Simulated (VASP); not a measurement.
# InP: excitons from the Bethe-Salpeter equation, part 2 of 4

Wanted: the lowest vertical excitons of InP and its absorption. The cell is of the zinc-blende type, one of the forms listed for this formula. The start is a cell from a database of measured crystal structures.

VASP 6.6.1, plane waves and PAW; the level of theory is named at each step.

So far. Step 2 (Ground state): The cell has a gap of 0.503 eV on mesh and path. Spin-orbit coupling is left out, which can shift or reorder these edges. Step 3 (Empty bands): WAVECAR now holds 120 bands for 18 electrons. Its independent-particle dielectric tensor has xx, yy, zz = 22.5, 22.5, 22.5 on this mesh, which isn't tested for convergence in mesh or bands and lacks local fields.

The database entry behind the starting cell differs from later determinations by our own check (0.1 to 0.3 % short, probably kX units), so it need not match the best structure at ambient conditions.

**4. evGW0**

This step: evGW0 on LDA; plane waves and PAW (In_d_GW, P_GW) (VASP 6.6.1).

The lowest NBANDSGW levels in G are updated for four passes while W stays fixed, so the result depends less on the starting levels. LWAVE keeps the quasiparticle levels in WAVECAR, and the W files hold the screened interaction for the next step.

Contents of INCAR:

```
SYSTEM = InP
PREC = Accurate
ENCUT = 300
ISMEAR = 0
SIGMA = 0.01
LREAL = .FALSE.
GGA = CA
NBANDS = 120
ALGO = EVGW0
NELMGW = 4
ENCUTGW = 100
NOMEGA = 48
PRECFOCK = Fast
NBANDSGW = 24
LWAVE = .TRUE.
LCHARG = .FALSE.
```

Contents of POSCAR:

```
InP
1.0
    0.0000000000      2.9305000000      2.9305000000
    2.9305000000      0.0000000000      2.9305000000
    2.9305000000      2.9305000000      0.0000000000
In P
1 1
Direct
    0.0000000000      0.0000000000      0.0000000000
    0.7500000000      0.7500000000      0.7500000000
```

Contents of KPOINTS:

```
Automatic mesh
0
Gamma
8 8 8
0 0 0
```

Potentials, in the order of the species: In_d_GW and P_GW (LDA family, release 64).

The run is started by

```
$ mpirun -np 8 vasp_std
```

What it wrote:

```text
[banner, memory and clock lines left out]
running    8 mpi-ranks, on    1 nodes
 distrk:  each k-point on    8 cores,    1 groups
 distr:  one band on    1 cores,    8 groups

 POSCAR found type information on POSCAR InP
 POSCAR found :  2 types and       2 ions
 [... a notice as in an earlier step ...]

|                                                                             |
|           W    W    AA    RRRRR   N    N  II  N    N   GGGG   !!!           |
|           W    W   A  A   R    R  NN   N  II  NN   N  G    G  !!!           |
|           W    W  A    A  R    R  N N  N  II  N N  N  G       !!!           |
|           W WW W  AAAAAA  RRRRR   N  N N  II  N  N N  G  GGG   !            |
|           WW  WW  A    A  R   R   N   NN  II  N   NN  G    G                |
|           W    W  A    A  R    R  N    N  II  N    N   GGGG   !!!           |
|                                                                             |
|     The default for ENCUTGWSOFT is different in this version of VASP.       |
|     please manually set ENCUTGWSOFT =100 in the INCAR file.                 |
|                                                                             |

 LDA part: xc-table for (Slater(with rela. corr.)+CA(PZ))
 , standard interpolation
 found WAVECAR, reading the header
 POSCAR, INCAR and KPOINTS ok, starting setup
 FFT: planning ... GRIDC
 FFT: planning ... GRID_SOFT
 FFT: planning ... GRID
 reading WAVECAR
 the WAVECAR file was read successfully
 initial charge from wavefunction
 available memory per node:     29.33 GB, setting MAXMEM to     30037

 The Fermi energy was updated, please check that it is located mid-gap
 values below the HOMO (VB) or above the LUMO (CB) will cause erroneous energies
 E-fermi :   3.9801

 calculate exact exchange contribution
 the WAVEDER file was read successfully
energies w=
    0.000    0.000    0.218    0.000    0.435    0.000    0.650    0.000
    0.863    0.000    1.072    0.000    1.278    0.000    1.480    0.000
    1.679    0.000    1.874    0.000    2.065    0.000    2.253    0.000
    2.438    0.000    2.621    0.000    2.803    0.000    2.984    0.000
    3.165    0.000    3.347    0.000    3.530    0.000    3.715    0.000
    3.904    0.000    4.097    0.000    4.296    0.000    4.503    0.000
    4.717    0.000    4.943    0.000    5.181    0.000    5.433    0.000
    5.704    0.000    5.996    0.000    6.315    0.000    6.665    0.000
    7.053    0.000    7.488    0.000    7.980    0.000    8.546    0.000
    9.205    0.000    9.985    0.000   10.924    0.000   12.079    0.000
   13.537    0.000   15.437    0.000   18.013    0.000   21.703    0.000
   27.410    0.000   37.380    0.000   59.119    0.000  142.711    0.000
 responsefunction array rank=     128
 LDA part: xc-table for (Slater(with rela. corr.)+CA(PZ))
 , standard interpolation

 min. memory requirement per mpi rank    483.2 MB, per node   3865.5 MB

 allocating   6 responsefunctions rank=   128
 shmem allocating  48 responsefunctions rank=   128
 response function shared by NCSHMEM nodes    1
 Doing            6  frequencies on each core in blocks of           48
NQ=   1    0.0000    0.0000    0.0000,
|.........|.........|.........|.........|.........|.........|.........|.........
 performed       1190000 updates of chi_q(r,r)
 total number of BLAS operations        121.56 Gflops
NQ=   2    0.1250    0.0000    0.0000,
|.........|.........|.........|.........|.........|.........|.........|.........
 performed       3180000 updates of chi_q(r,r)
 total number of BLAS operations        335.85 Gflops
NQ=   3    0.2500    0.0000    0.0000,
|.........|.........|.........|.........|.........|.........|.........|.........
 performed       5170000 updates of chi_q(r,r)
 total number of BLAS operations        553.85 Gflops
NQ=   4    0.3750    0.0000    0.0000,
|.........|.........|.........|.........|.........|.........|.........|.........
 performed       7160000 updates of chi_q(r,r)
 total number of BLAS operations        760.82 Gflops
NQ=   5    0.5000    0.0000    0.0000,
|.........|.........|.........|.........|.........|.........|.........|.........
 performed       8828000 updates of chi_q(r,r)
 total number of BLAS operations        952.98 Gflops
NQ=   6    0.1250    0.1250    0.0000,
|.........|.........|.........|.........|.........|.........|.........|.........
 performed      10772000 updates of chi_q(r,r)
 total number of BLAS operations       1165.94 Gflops
NQ=   7    0.2500    0.1250    0.0000,
|.........|.........|.........|.........|.........|.........|.........|.........
 performed      13937000 updates of chi_q(r,r)
 total number of BLAS operations       1524.57 Gflops
NQ=   8    0.3750    0.1250    0.0000,
|.........|.........|.........|.........|.........|.........|.........|.........
 performed      17102000 updates of chi_q(r,r)
 total number of BLAS operations       1842.26 Gflops
NQ=   9    0.5000    0.1250    0.0000,
|.........|.........|.........|.........|.........|.........|.........|.........
 performed      20267000 updates of chi_q(r,r)
 total number of BLAS operations       2177.19 Gflops
NQ=  10   -0.3750    0.1250    0.0000,
|.........|.........|.........|.........|.........|.........|.........|.........
 performed      23432000 updates of chi_q(r,r)
 total number of BLAS operations       2506.32 Gflops
NQ=  11   -0.2500    0.1250    0.0000,
|.........|.........|.........|.........|.........|.........|.........|.........
 performed      26597000 updates of chi_q(r,r)
 total number of BLAS operations       2847.10 Gflops
NQ=  12   -0.1250    0.1250    0.0000,
|.........|.........|.........|.........|.........|.........|.........|.........
 performed      29209000 updates of chi_q(r,r)
 total number of BLAS operations       3133.22 Gflops
NQ=  13    0.2500    0.2500    0.0000,
|.........|.........|.........|.........|.........|.........|.........|.........
 performed      31153000 updates of chi_q(r,r)
 total number of BLAS operations       3376.30 Gflops
NQ=  14    0.3750    0.2500    0.0000,
|.........|.........|.........|.........|.........|.........|.........|.........
 performed      34318000 updates of chi_q(r,r)
 total number of BLAS operations       3728.93 Gflops
NQ=  15    0.5000    0.2500    0.0000,
|.........|.........|.........|.........|.........|.........|.........|.........
 performed      37483000 updates of chi_q(r,r)
 total number of BLAS operations       4052.31 Gflops
NQ=  16   -0.3750    0.2500    0.0000,
|.........|.........|.........|.........|.........|.........|.........|.........
 performed      40648000 updates of chi_q(r,r)
 total number of BLAS operations       4381.44 Gflops
[...]
performed      63233000 updates of chi_q(r,r)
 total number of BLAS operations       6762.42 Gflops
NQ=  25    0.5000    0.3750    0.1250,
|.........|.........|.........|.........|.........|.........|.........|.........
 performed      66721000 updates of chi_q(r,r)
 total number of BLAS operations       7137.92 Gflops
NQ=  26   -0.3750    0.3750    0.1250,
|.........|.........|.........|.........|.........|.........|.........|.........
 performed      70693000 updates of chi_q(r,r)
 total number of BLAS operations       7522.42 Gflops
NQ=  27   -0.2500    0.3750    0.1250,
|.........|.........|.........|.........|.........|.........|.........|.........
 performed      73973000 updates of chi_q(r,r)
 total number of BLAS operations       7857.57 Gflops
NQ=  28   -0.3750    0.5000    0.1250,
|.........|.........|.........|.........|.........|.........|.........|.........
 performed      76591000 updates of chi_q(r,r)
 total number of BLAS operations       8101.91 Gflops
NQ=  29   -0.2500    0.5000    0.2500,
|.........|.........|.........|.........|.........|.........|.........|.........
 performed      78512000 updates of chi_q(r,r)
 total number of BLAS operations       8281.21 Gflops
 resolving degeneracies of screened two electron integrals

 calculate QP shifts <psi_nk| G(iteration)W_0 |psi_nk>: iteration 3
 allocating   6 responsefunctions rank=   128
 shmem allocating  48 responsefunctions rank=   128
 response function shared by NCSHMEM nodes    1
 Doing            6  frequencies on each core in blocks of           48
NQ=   1    0.0000    0.0000    0.0000,
|.........|.........|.........|.........|.........|.........|.........|.........
 performed       1190000 updates of chi_q(r,r)
 total number of BLAS operations        121.56 Gflops
NQ=   2    0.1250    0.0000    0.0000,
|.........|.........|.........|.........|.........|.........|.........|.........
 performed       3180000 updates of chi_q(r,r)
 total number of BLAS operations        335.85 Gflops
NQ=   3    0.2500    0.0000    0.0000,
|.........|.........|.........|.........|.........|.........|.........|.........
 performed       5170000 updates of chi_q(r,r)
 total number of BLAS operations        553.85 Gflops
NQ=   4    0.3750    0.0000    0.0000,
|.........|.........|.........|.........|.........|.........|.........|.........
 performed       7160000 updates of chi_q(r,r)
 total number of BLAS operations        760.82 Gflops
NQ=   5    0.5000    0.0000    0.0000,
|.........|.........|.........|.........|.........|.........|.........|.........
 performed       8828000 updates of chi_q(r,r)
 total number of BLAS operations        952.98 Gflops
NQ=   6    0.1250    0.1250    0.0000,
|.........|.........|.........|.........|.........|.........|.........|.........
 performed      10772000 updates of chi_q(r,r)
 total number of BLAS operations       1165.94 Gflops
NQ=   7    0.2500    0.1250    0.0000,
|.........|.........|.........|.........|.........|.........|.........|.........
 performed      13937000 updates of chi_q(r,r)
 total number of BLAS operations       1524.57 Gflops
NQ=   8    0.3750    0.1250    0.0000,
|.........|.........|.........|.........|.........|.........|.........|.........
 performed      17102000 updates of chi_q(r,r)
 total number of BLAS operations       1842.26 Gflops
NQ=   9    0.5000    0.1250    0.0000,
|.........|.........|.........|.........|.........|.........|.........|.........
 performed      20267000 updates of chi_q(r,r)
 total number of BLAS operations       2177.19 Gflops
NQ=  10   -0.3750    0.1250    0.0000,
|.........|.........|.........|.........|.........|.........|.........|.........
 performed      23432000 updates of chi_q(r,r)
 total number of BLAS operations       2506.32 Gflops
NQ=  11   -0.2500    0.1250    0.0000,
|.........|.........|.........|.........|.........|.........|.........|.........
 performed      26597000 updates of chi_q(r,r)
 total number of BLAS operations       2847.10 Gflops
NQ=  12   -0.1250    0.1250    0.0000,
|.........|.........|.........|.........|.........|.........|.........|.........
 performed      29209000 updates of chi_q(r,r)
 total number of BLAS operations       3133.22 Gflops
NQ=  13    0.2500    0.2500    0.0000,
|.........|.........|.........|.........|.........|.........|.........|.........
 performed      31153000 updates of chi_q(r,r)
 total number of BLAS operations       3376.30 Gflops
NQ=  14    0.3750    0.2500    0.0000,
|.........|.........|.........|.........|.........|.........|.........|.........
 performed      34318000 updates of chi_q(r,r)
 total number of BLAS operations       3728.93 Gflops
NQ=  15    0.5000    0.2500    0.0000,
|.........|.........|.........|.........|.........|.........|.........|.........
 performed      37483000 updates of chi_q(r,r)
 total number of BLAS operations       4052.31 Gflops
NQ=  16   -0.3750    0.2500    0.0000,
|.........|.........|.........|.........|.........|.........|.........|.........
 performed      40648000 updates of chi_q(r,r)
 total number of BLAS operations       4381.44 Gflops
NQ=  17   -0.2500    0.2500    0.0000,
|.........|.........|.........|.........|.........|.........|.........|.........
 performed      43260000 updates of chi_q(r,r)
 total number of BLAS operations       4667.57 Gflops
NQ=  18    0.3750    0.3750    0.0000,
|.........|.........|.........|.........|.........|.........|.........|.........
 performed      45204000 updates of chi_q(r,r)
 total number of BLAS operations       4866.21 Gflops
NQ=  19    0.5000    0.3750    0.0000,
|.........|.........|.........|.........|.........|.........|.........|.........
 performed      48369000 updates of chi_q(r,r)
 total number of BLAS operations       5195.34 Gflops
NQ=  20   -0.3750    0.3750    0.0000,
|.........|.........|.........|.........|.........|.........|.........|.........
 performed      50981000 updates of chi_q(r,r)
 total number of BLAS operations       5448.26 Gflops
NQ=  21    0.5000    0.5000    0.0000,
|.........|.........|.........|.........|.........|.........|.........|.........
 performed      52493000 updates of chi_q(r,r)
 total number of BLAS operations       5611.08 Gflops
NQ=  22    0.3750    0.2500    0.1250,
|.........|.........|.........|.........|.........|.........|.........|.........
 performed      55981000 updates of chi_q(r,r)
 total number of BLAS operations       6012.93 Gflops
NQ=  23    0.5000    0.2500    0.1250,
|.........|.........|.........|.........|.........|.........|.........|.........
 performed      59953000 updates of chi_q(r,r)
 total number of BLAS operations       6433.18 Gflops
NQ=  24   -0.3750    0.2500    0.1250,
|.........|.........|.........|.........|.........|.........|.........|.........
 performed      63233000 updates of chi_q(r,r)
 total number of BLAS operations       6762.42 Gflops
NQ=  25    0.5000    0.3750    0.1250,
|.........|.........|.........|.........|.........|.........|.........|.........
 performed      66721000 updates of chi_q(r,r)
 total number of BLAS operations       7137.92 Gflops
NQ=  26   -0.3750    0.3750    0.1250,
|.........|.........|.........|.........|.........|.........|.........|.........
 performed      70693000 updates of chi_q(r,r)
 total number of BLAS operations       7522.42 Gflops
NQ=  27   -0.2500    0.3750    0.1250,
|.........|.........|.........|.........|.........|.........|.........|.........
 performed      73973000 updates of chi_q(r,r)
 total number of BLAS operations       7857.57 Gflops
NQ=  28   -0.3750    0.5000    0.1250,
|.........|.........|.........|.........|.........|.........|.........|.........
 performed      76591000 updates of chi_q(r,r)
 total number of BLAS operations       8101.91 Gflops
NQ=  29   -0.2500    0.5000    0.2500,
|.........|.........|.........|.........|.........|.........|.........|.........
 performed      78512000 updates of chi_q(r,r)
 total number of BLAS operations       8281.21 Gflops
 resolving degeneracies of screened two electron integrals

 calculate QP shifts <psi_nk| G(iteration)W_0 |psi_nk>: iteration 4
 writing wavefunctions
 entering main loop
```

Run time: 27 min. Hardware: 8 MPI ranks of AMD EPYC 9R45, shared host; peak memory 3.4 GiB; 3.4 h of CPU time.

(Part 2 of 4 ends here.)

[Lines on the potential files, build, host, timing and source positions are cut from VASP's logs without a mark.]

[Logs are printed without paths, hosts, clocks, repeated set-up lines and the standing remarks that a program may print on its own settings, such as how far it seeks lower states.]

[Hosts, paths, dates, database ids (printed as entryN), source tags and the programs' standing remarks are cut or masked in the printed files.]

[Pressures printed for these runs are not shown converged in the cutoff: they can be off by several GPa and have the wrong sign.]

[In band tables of VASP the shares of atoms and orbitals are scaled to a sum of 1 inside the atoms' spheres.]
